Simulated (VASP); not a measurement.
```
CuZn
1.0
    2.94265     0.00000     0.00000
    0.00000     3.02170     0.00000
    0.00000     0.00000     2.86309
Zn Cu
1 1
Direct
  0.50000   0.50000   0.50000
  0.02821   0.00000   0.00000
```

The base run (VASP): PBE GGA, plane waves, VASP's PBE PAW potentials (set 64). Numerical set-up: 400 eV cut-off, 11×11×11 Γ-centred mesh, first-order Methfessel-Paxton smearing of 0.10 eV, potentials Zn Cu.

One setting is varied; ΔE counts from the base run. The base run took about 20 core-seconds. Costs are core time on shared hosts, one run each; read them as rough ratios.

Pressures at a finite cut-off, here 400 eV, hold a Pulay part, which wasn't tested here.

| setting | cost over the base run | electronic steps | ΔE (meV/atom) | pressure (GPa) |
|---|---|---|---|---|
| KPOINTS 3×3×3 Monkhorst-Pack mesh | about 1/9 | 13 | 160.7 | 3.30 |
| KPOINTS 6×6×6 Monkhorst-Pack mesh | about 1/5 | 12 | -31.3 | 2.67 |
| KPOINTS 10×10×10 Monkhorst-Pack mesh | within a factor of 2 | 12 | 1.5 | 2.96 |
| base run | reference | 12 | 0.0 | 2.75 |
| KPOINTS 13×13×13 Monkhorst-Pack mesh | within a factor of 2 | 12 | -1.4 | 2.86 |

Left out are runs that failed, have no time on record or changed the cell.

The compound is CuZn in the CsCl type structure. The cell was not relaxed at this level, it is distorted from the ideal structure.
